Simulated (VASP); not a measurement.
# Ta2SiN2 (P-6m2) in VASP: notebook

One crystal, Ta2SiN2, is run at these levels: PBE; tasks: relaxation of cell and atoms.

Program: VASP 6.6.1. These are calculated values, not measurements. Logs are shortened: lines on timing, memory, paths and dates and some standing lists are left out, and cuts for length are marked.

### Step 1. The structure

Symmetry: P-6m2, No. 187, hexagonal system. The conventional cell has a = 3.867 Å, b = 3.867 Å, c = 5.676 Å, α = 90.00°, β = 90.00°, γ = 120.00°. Ta (site symmetry -6m2) is surrounded by 2 N at 1.50 Å. Ta (site symmetry -6m2) is surrounded by 3 Si at 2.23 Å. Si (site symmetry -6m2) has 3 Ta at 2.23 Å as nearest neighbours. Around N (site symmetry 3m) lie 1 Ta at 1.50 Å.

The cell was built by a generator and needn't be a form met in nature.

### Step 2. Relaxation of cell and atoms, PBE

File INCAR:

```
ALGO = Fast ; EDIFF = 1E-4
EDIFFG = -0.08 ; ENCUT = 520
GGA = PE ; IBRION = 2
ISIF = 3 ; ISMEAR = 0
KPAR = 2 ; LASPH = T
LCHARG = F ; LREAL = F
LWAVE = F ; NELM = 60
NSW = 24 ; PREC = Normal
SIGMA = 0.15
```

File KPOINTS:

```
k-points
0
Gamma
  4 4 3
```

File POSCAR:

```
Ta2SiN2
1.0
    3.8673558700      0.0000000000      0.0000000000
   -1.9336779300      3.3492284300      0.0000000000
    0.0000000000      0.0000000000      5.6756759300
Ta Si N
2 1 2
Direct
    0.6666666700      0.3333333300      0.5000000000
    0.3333333300      0.6666666700      0.0000000000
    0.0000000000      0.0000000000      0.0000000000
    0.6666666700      0.3333333300      0.7650145500
    0.6666666700      0.3333333300      0.2349854500
```

Potentials or basis: VASP PAW PBE potentials, release 64 (Ta_pv, Si, N).

Run with:

```sh
> cat potpaw_PBE.64/Ta_pv/POTCAR potpaw_PBE.64/Si/POTCAR potpaw_PBE.64/N/POTCAR > POTCAR
> mpirun -np 2 vasp_std > vasp.out
```

OUTCAR:

```text
EDIFF = 1E-4
   EDIFFG = -0.08
   ENCUT = 520
   GGA = PE
   IBRION = 2
   ISIF = 3
   ISMEAR = 0
   LASPH = T
   LREAL = F
   NELM = 60
   NSW = 24
   PREC = Normal

 ion  position               nearest neighbor table
   1  0.667  0.333  0.500-   4 1.50   5 1.50
   2  0.333  0.667  0.000-   3 2.23   3 2.23   3 2.23   4 2.60   5 2.60   4 2.60   5 2.60   5 2.60
                             4 2.60
   3  0.000  0.000  0.000-   2 2.23   2 2.23   2 2.23
   4  0.667  0.333  0.765-   1 1.50   2 2.60   2 2.60   2 2.60
   5  0.667  0.333  0.235-   1 1.50   2 2.60   2 2.60   2 2.60

  LATTYP: Found a hexagonal cell.
 ALAT       =     3.8673558700
 C/A-ratio  =     1.4675856375

  Lattice vectors:

 A1 = (   3.8673558700,   0.0000000000,   0.0000000000)
 A2 = (  -1.9336779300,   3.3492284300,   0.0000000000)
 A3 = (   0.0000000000,   0.0000000000,   5.6756759300)

Analysis of symmetry for initial positions (statically):
=====================================================================
 Subroutine PRICEL returns:
 Original cell was already a primitive cell.

 Routine SETGRP: Setting up the symmetry group for a
 hexagonal supercell.

 Subroutine GETGRP returns: Found 12 space group operations
 (whereof 12 operations were pure point group operations)
 out of a pool of 24 trial point group operations.

The static configuration has the point symmetry D_3h.

Analysis of symmetry for dynamics (positions and initial velocities):
=====================================================================
 Subroutine PRICEL returns:
 Original cell was already a primitive cell.

 Routine SETGRP: Setting up the symmetry group for a
 hexagonal supercell.

 Subroutine GETGRP returns: Found 12 space group operations
 (whereof 12 operations were pure point group operations)
 out of a pool of 24 trial point group operations.

The dynamic configuration has the point symmetry D_3h.

 Subroutine INISYM returns: Found 12 space group operations
 (whereof 12 operations are pure point group operations),
 and found     1 'primitive' translations

----------------------------------------------------------------------------------------

                                     Primitive cell

  volume of cell :      73.5151

  direct lattice vectors                    reciprocal lattice vectors
[... 68 lines left out ...]
   ISTART =      0    job   : 0-new  1-cont  2-samecut
   ICHARG =      2    charge: 1-file 2-atom 10-const
   ISPIN  =      1    spin polarized calculation?
   LNONCOLLINEAR =      F non collinear calculations
   LSORBIT =      F    spin-orbit coupling
   LASPH  =      T    aspherical Exc in radial PAW
   ENCUT  =  520.0 eV  38.22 Ry    6.18 a.u.   7.19  7.19 10.55*2*pi/ulx,y,z
   NELM   =     60;   NELMIN=  2; NELMDL= -5     # of ELM steps
   EDIFF  = 0.1E-03   stopping-criterion for ELM
   LREAL  =      F    real-space projection
   EDIFFG = -.8E-01   stopping-criterion for IOM
   NSW    =     24    number of steps for IOM
   IBRION =      2    ionic relax: 0-MD 1-quasi-New 2-CG
   NFREE  =      1    steps in history (QN), initial steepest desc. (CG)
   ISIF   =      3    stress and relaxation
   ISYM   =      2    0-nonsym 1-usesym 2-fastsym
   POTIM  = 0.5000    time-step for ionic-motion
   TEBEG  =    0.0;   TEEND  =   0.0 temperature during run
   PSTRESS=    0.0 pullay stress
   NELECT =      36.0000    total number of electrons
   NUPDOWN=      -1.0000    fix difference up-down
   EMIN   =  10.00;   EMAX   =-10.00  energy-range for DOS
   EFERMI =   0.00;   METHOD = LEGACY
   ISMEAR =     0;   SIGMA  =   0.15  broadening in eV -4-tet -1-fermi 0-gaus
   EFERMI_NEDOS =   21; number of points for ismear=-14 and -15
   IALGO  =     68    algorithm
   IMIX   =      4    mixing-type and parameters
     AMIX     =   0.40;   BMIX     =  1.00
     AMIX_MAG =   1.60;   BMIX_MAG =  1.00
  volume/ion in A,a.u.               =      14.70        99.22
  Fermi-wavevector in a.u.,A,eV,Ry     =   1.290378  2.438460 22.654714  1.665074
  Thomas-Fermi vector in A             =   2.422213
   LORBIT       =      0    0 simple, 1 ext, 2 COOP (PROOUT), +10 PAW based schemes
   GGA     = PE    functional components
   LHFCALC =     F    Hartree Fock is set to
   AEXX    =    0.0000 exact exchange contribution
   IVDW    =     0    specifies the selected vdW correction
   LEPSILON=     F    determine dielectric tensor
   LRPA    =     F    only Hartree local field effects (RPA)
 conjugate gradient relaxation of ions
 non-spin polarized calculation
 RMM-DIIS sequential band-by-band and
 Gauss-broadening in eV      SIGMA  =   0.15
  energy-cutoff  :      520.00
  volume of cell :       73.52
 maximum number of plane-waves:      1988
   NGX = 15   NGY = 15   NGZ = 21

--------------------------------------- Ionic step        1  -------------------------------------------

 number of electron      36.0000012 magnetization

 Free energy of the ion-electron system (eV)
  ---------------------------------------------------
  ext. energy  EPLUGINS =         0.00000000
  ---------------------------------------------------
  free energy    TOTEN  =       -27.76453230 eV

  energy without entropy =      -27.72262833  energy(sigma->0) =      -27.74358032

------------------------ aborting loop because EDIFF is reached ----------------------------------------

  FORCE on cell =-STRESS in cart. coord.  units (eV):
  Direction    XX          YY          ZZ          XY          YZ          ZX
  --------------------------------------------------------------------------------------
  -------------------------------------------------------------------------------------
  Total       15.8502346     15.8502346     79.0288541      0.0000000      0.0000000      0.0000000
  in kB      345.4377379    345.4377382   1722.3435008      0.0000005      0.0000000      0.0000000
  external PRESSURE =     804.4063256 kB  Pullay stress =       0.0000000 kB
[... 515 lines left out ...]
     21       5.4162      0.00000
     22       5.8717      0.00000

[... ionic steps 4 to 14 ...]

--------------------------------------- Ionic step       15  -------------------------------------------

 number of electron      35.9999949 magnetization

------------------------ aborting loop because EDIFF is reached ----------------------------------------
[... 73 lines left out ...]
--------------------------------------- Ionic step       17  -------------------------------------------

 number of electron      35.9999949 magnetization

 Free energy of the ion-electron system (eV)
  ---------------------------------------------------
  ext. energy  EPLUGINS =         0.00000000
  ---------------------------------------------------
  free energy    TOTEN  =       -40.64124328 eV

  energy without entropy =      -40.61305445  energy(sigma->0) =      -40.62714886

 E-fermi :   4.6280     XC(G=0): -10.5912

 val. band max:        4.5056804524   @ k =   0.2500   0.2500   0.0000
 cond. band min:       4.6370922180   @ k =   0.2500   0.0000   0.0000
 fundamental gap:      0.1314117656
 Fermi energy:         4.6279726342
[... 230 lines left out ...]
  FREE ENERGIE OF THE ION-ELECTRON SYSTEM (eV)
  ---------------------------------------------------
  free  energy   TOTEN  =       -40.6412432792 eV

  energy  without entropy=      -40.6130544479  energy(sigma->0) =      -40.62714886

 reached required accuracy - stopping structural energy minimisation
```

OSZICAR:

```text
N       E                     dE             d eps       ncg     rms          rms(c)
DAV:   1     0.318495810828E+03    0.31850E+03   -0.19750E+04   352   0.158E+03
DAV:   2    -0.133642969557E+02   -0.33186E+03   -0.32446E+03   408   0.430E+02
DAV:   3    -0.360969955304E+02   -0.22733E+02   -0.22442E+02   466   0.101E+02
DAV:   4    -0.366123442413E+02   -0.51535E+00   -0.51434E+00   434   0.159E+01
[... 273 lines left out ...]
  16 F= -.40640920E+02 E0= -.40626789E+02  d E =0.205367E-03
       N       E                     dE             d eps       ncg     rms          rms(c)
DAV:   1    -0.406413713963E+02   -0.40507E-03   -0.27498E-02   352   0.123E+00    0.134E-01
RMM:   2    -0.406413073519E+02    0.64044E-04   -0.10901E-03   344   0.216E-01    0.878E-02
RMM:   3    -0.406412432792E+02    0.64073E-04   -0.15463E-04   188   0.882E-02
  17 F= -.40641243E+02 E0= -.40627149E+02  d E =-.117856E-03
```

CONTCAR:

```text
Ta2SiN2
   1.00000000000000
     4.4173383091997174    0.0000000007399781    0.0000000000000000
    -2.2086691482479606    3.8255271940527442   -0.0000000000000000
     0.0000000000000000   -0.0000000000000000    5.0782528685150954
  Ta              Si              N
     2     1     2
Direct
     0.6666666699999979    0.3333333300000021    0.5000000000000000
     0.3333333300000021    0.6666666699999979    0.0000000000000000
     0.0000000000000000    0.0000000000000000    0.0000000000000000
     0.6666666699999979    0.3333333300000021    0.8774282981815834
     0.6666666699999979    0.3333333300000021    0.1225717018184166

  0.00000000E+00  0.00000000E+00  0.00000000E+00
  0.00000000E+00  0.00000000E+00  0.00000000E+00
  0.00000000E+00  0.00000000E+00  0.00000000E+00
  0.00000000E+00  0.00000000E+00  0.00000000E+00
  0.00000000E+00  0.00000000E+00  0.00000000E+00
```

It took 2 min on 2 MPI ranks of Intel Xeon Platinum 8259CL at 2.50GHz (Skylake/Cascade Lake), shared host; peak memory 0.17 GiB.

Results:

| Item | Value |
| --- | --- |
| Free energy | -40.6412 eV |
| Relaxed volume | 17.16 Å³/atom |
| Relaxed cell | a = 4.417 Å, b = 4.417 Å, c = 5.078 Å, α = 90.00°, β = 90.00°, γ = 120.00° |
| Space group after relaxing (to 0.05 Å) | P-6m2 (No. 187) |
| Energy gained by relaxing | 2575.3 meV/atom |
| Ionic steps | 17 |
| Pressure after relaxing | -0.1 GPa |
| Largest force after relaxing | 0.018 eV/Å |
| Band gap on the k mesh | none (metal or under the smearing width) |

Forces on the atoms (eV/Å):
```
Ta   0.000  0.000  0.000
Ta   0.000  0.000  0.000
Si   0.000  0.000  0.000
N    0.000  0.000 -0.018
N    0.000  0.000  0.018
```

Stress tensor (GPa, compression positive):
```
-0.05  0.00  0.00
 0.00 -0.05  0.00
 0.00  0.00 -0.16
```

Step by step:
| step | energy change (eV) | largest force (eV/Å) | pressure (GPa) | volume (Å³) |
| --- | --- | --- | --- | --- |
| 1 | 0.0000 | 26.8973 | 80.44 | 73.52 |
| 2 | 2139.3751 | 22035.3711 | 842.61 | 172.23 |
| 3 | -6.4210 | 1.0159 | 22.27 | 73.71 |
| 4 | -12.0125 | 0.0205 | -15.09 | 95.62 |
| 5 | -12.0542 | 0.1684 | -14.82 | 95.08 |
| 6 | -8.3093 | 28.3130 | 35.09 | 85.03 |
| 7 | -12.6491 | 2.4556 | -7.88 | 92.20 |
| 8 | -12.6562 | 2.7868 | -7.25 | 92.01 |
| 9 | -12.3469 | 6.8841 | 5.43 | 84.17 |
| 10 | -12.8217 | 0.9255 | -4.14 | 88.98 |
| 11 | -12.8366 | 1.3465 | 4.10 | 84.27 |
| 12 | -12.8656 | 0.2065 | 0.26 | 86.32 |
| 13 | -12.8740 | 0.2458 | 0.18 | 85.49 |
| 14 | -12.8766 | 0.1005 | 0.14 | 85.76 |
| 15 | -12.8766 | 0.0966 | 0.16 | 85.77 |
| 16 | -12.8764 | 0.1995 | -0.08 | 85.88 |
| 17 | -12.8767 | 0.0177 | -0.09 | 85.82 |

Final structure:
```
Ta Si N
1.0
     4.41734    0.00000    0.00000
    -2.20867    3.82553    0.00000
     0.00000    0.00000    5.07825
Ta Si N
2 1 2
Direct
  0.66667 0.33333 0.50000
  0.33333 0.66667 0.00000
  0.00000 0.00000 0.00000
  0.66667 0.33333 0.87743
  0.66667 0.33333 0.12257
```

Caveat: the k mesh is coarse (spacing up to 0.47 Å⁻¹), so the values aren't converged; the volume moved by over 15 % at a fixed basis, so the end points are rough; the relaxation stopped at a loose force limit of 0.08 eV/Å, so its end isn't a converged minimum. The run has no spin-orbit coupling, so splittings on Ta are missing.

### Step 3. Relaxation of cell and atoms, PBE

This run uses another cell than the first one, of 13.96 Å³/atom, 0.950 times its volume.

INCAR is that of step 2.

File KPOINTS:

```
k-points
0
Gamma
  5 5 5
```

File POSCAR:

```
Ta2SiN2
1.0
   -1.8641819000      1.8641819000      5.0222575900
    1.8641819000     -1.8641819000      5.0222575900
    1.8641819000      1.8641819000     -5.0222575900
Ta Si N
2 1 2
Direct
    0.7500000000      0.2500000000      0.5000000000
    0.2500000000      0.7500000000      0.5000000000
    0.0000000000      0.0000000000      0.0000000000
    0.6128374300      0.6128374300      0.0000000000
    0.3871625700      0.3871625700      0.0000000000
```

Potentials or basis: VASP PAW PBE potentials, release 64 (Ta_pv, Si, N).

Run with:

```sh
> cat potpaw_PBE.64/Ta_pv/POTCAR potpaw_PBE.64/Si/POTCAR potpaw_PBE.64/N/POTCAR > POTCAR
> mpirun -np 2 vasp_std > vasp.out
```

OUTCAR:

```text
EDIFF = 1E-4
   EDIFFG = -0.08
   ENCUT = 520
   GGA = PE
   IBRION = 2
   ISIF = 3
   ISMEAR = 0
   LASPH = T
   LREAL = F
   NELM = 60
   NSW = 24
   PREC = Normal

 ion  position               nearest neighbor table
   1  0.750  0.250  0.500-   5 2.32   4 2.32   5 2.32   4 2.32   2 2.64   2 2.64   2 2.64   2 2.64
                             3 3.13   3 3.13   3 3.13   3 3.13
   2  0.250  0.750  0.500-   5 2.32   4 2.32   5 2.32   4 2.32   1 2.64   1 2.64   1 2.64   1 2.64
                             3 3.13   3 3.13   3 3.13   3 3.13
   3  0.000  0.000  0.000-   1 3.13   2 3.13   1 3.13   2 3.13   1 3.13   2 3.13   1 3.13   2 3.13

   4  0.613  0.613  0.000-   2 2.32   1 2.32   1 2.32   2 2.32
   5  0.387  0.387  0.000-   2 2.32   1 2.32   1 2.32   2 2.32

  LATTYP: Found a body centered tetragonal cell.
 ALAT       =     3.7283638000
 C/A-ratio  =     2.6940812965

  Lattice vectors:

 A1 = (  -1.8641819000,   1.8641819000,   5.0222575900)
[... 297 lines left out ...]

 number of electron      35.9999995 magnetization

------------------------ aborting loop because EDIFF is reached ----------------------------------------
[... 73 lines left out ...]
--------------------------------------- Ionic step       20  -------------------------------------------

 number of electron      35.9999995 magnetization

 Free energy of the ion-electron system (eV)
  ---------------------------------------------------
  ext. energy  EPLUGINS =         0.00000000
  ---------------------------------------------------
  free energy    TOTEN  =       -47.66921597 eV

  energy without entropy =      -47.64440907  energy(sigma->0) =      -47.65681252

 E-fermi :   7.5279     XC(G=0): -12.0719

 val. band max:        7.5224638080   @ k =   0.2000   0.2000   0.0000
 cond. band min:       7.6317866994   @ k =  -0.2000   0.2000   0.2000
 fundamental gap:      0.1093228914
 Fermi energy:         7.5279413315

 k-point     1 :       0.0000    0.0000    0.0000
  band No.  band energies     occupation
      1     -28.4029      2.00000
      2     -28.4029      2.00000
      3     -27.9823      2.00000
      4     -27.9381      2.00000
      5     -27.9054      2.00000
      6     -27.9054      2.00000
[... 471 lines left out ...]
  FREE ENERGIE OF THE ION-ELECTRON SYSTEM (eV)
  ---------------------------------------------------
  free  energy   TOTEN  =       -47.6692159698 eV

  energy  without entropy=      -47.6444090709  energy(sigma->0) =      -47.65681252

 reached required accuracy - stopping structural energy minimisation
```

OSZICAR:

```text
N       E                     dE             d eps       ncg     rms          rms(c)
DAV:   1     0.284964013086E+03    0.28496E+03   -0.19566E+04   792   0.159E+03
DAV:   2    -0.262841249844E+02   -0.31125E+03   -0.30541E+03   926   0.420E+02
DAV:   3    -0.463733948591E+02   -0.20089E+02   -0.19685E+02  1066   0.898E+01
[... 176 lines left out ...]
       N       E                     dE             d eps       ncg     rms          rms(c)
DAV:   1    -0.476706292570E+02   -0.24017E-02   -0.71681E-02   822   0.264E+00    0.432E-01
RMM:   2    -0.476695705919E+02    0.10587E-02   -0.21683E-03   801   0.388E-01    0.207E-01
RMM:   3    -0.476692064368E+02    0.36416E-03   -0.13801E-03   792   0.283E-01    0.333E-02
RMM:   4    -0.476692159698E+02   -0.95330E-05   -0.12313E-04   438   0.984E-02
  20 F= -.47669216E+02 E0= -.47656813E+02  d E =-.589126E-03
```

It took 2.8 min on 2 MPI ranks of Intel Xeon Platinum 8259CL at 2.50GHz (Skylake/Cascade Lake), shared host; peak memory 0.2 GiB.

What came out:

```yaml
Free_energy: -47.6692 eV
Relaxed_volume: 12.89 Å³/atom
Relaxed_cell: a = 4.674 Å, b = 4.674 Å, c = 4.674 Å, α = 126.06°, β = 126.06°, γ = 79.79°
Space_group_after_relaxing_to_0.05_Å: I4/mmm (No. 139)
Energy_gained_by_relaxing: 1094.6 meV/atom
Ionic_steps: 20
Pressure_after_relaxing: 0.0 GPa
Largest_force_after_relaxing: 0.013 eV/Å
Band_gap_on_the_k_mesh: none (metal or under the smearing width)
```

Forces on the atoms (eV/Å):
```
Ta   0.000  0.000  0.000
Ta   0.000  0.000  0.000
Si   0.000  0.000  0.000
N    0.000  0.000  0.013
N    0.000  0.000 -0.013
```

The path:
| step | energy change (eV) | largest force (eV/Å) | pressure (GPa) | volume (Å³) |
| --- | --- | --- | --- | --- |
| 1 | 0.0000 | 3.0045 | -3.61 | 69.81 |
| 2 | -2.0162 | 3.4245 | 2.31 | 66.38 |
| 3 | -3.9381 | 1.4227 | 19.85 | 60.72 |
| 4 | -3.9969 | 0.7362 | 28.86 | 58.45 |
| 5 | -4.7537 | 1.5693 | 8.02 | 61.45 |
| 6 | -4.0137 | 1.0157 | -27.30 | 69.54 |
| 7 | -4.9837 | 1.8365 | -8.44 | 64.31 |
| 8 | -4.9835 | 1.8473 | -7.49 | 64.13 |
| 9 | -5.1124 | 1.4424 | -9.07 | 64.23 |
| 10 | -5.1456 | 1.1269 | -9.94 | 64.29 |
| 11 | -5.3270 | 0.6583 | 0.43 | 62.01 |
| 12 | -5.3392 | 0.5135 | 3.95 | 61.31 |
| 13 | -5.3812 | 0.4521 | 3.38 | 61.84 |
| 14 | -5.4594 | 0.1917 | 1.46 | 63.40 |
| 15 | -5.4156 | 0.4319 | -0.42 | 66.51 |
| 16 | -5.4724 | 0.0442 | 0.68 | 64.44 |
| 17 | -5.4726 | 0.0239 | 0.80 | 64.32 |
| 18 | -5.4725 | 0.0047 | 0.93 | 64.26 |
| 19 | -5.4722 | 0.0446 | -0.91 | 64.65 |
| 20 | -5.4731 | 0.0131 | -0.02 | 64.45 |

Final structure:
```
CELL_PARAMETERS angstrom
-2.11966 2.11966 3.58593
2.11966 -2.11966 3.58593
2.11966 2.11966 -3.58593
ATOMIC_POSITIONS crystal
Ta 0.75000 0.25000 0.50000
Ta 0.25000 0.75000 0.50000
Si 0.00000 0.00000 0.00000
N 0.71139 0.71139 0.00000
N 0.28861 0.28861 0.00000
```

Levels at points of the mesh, in eV from the Fermi level:
```tsv
k point	band 16	band 17	band 18	band 19	band 20	band 21
(0.00, 0.00, 0.00)	-3.90	-2.96	-2.96	1.44	1.44	1.85
```

Caveat: the k mesh is coarse (spacing up to 0.48 Å⁻¹), so the values aren't converged; the relaxation stopped at a loose force limit of 0.08 eV/Å, so its end isn't a converged minimum. The run has no spin-orbit coupling, so splittings on Ta are missing.

(Continued in part 2 of 2.)
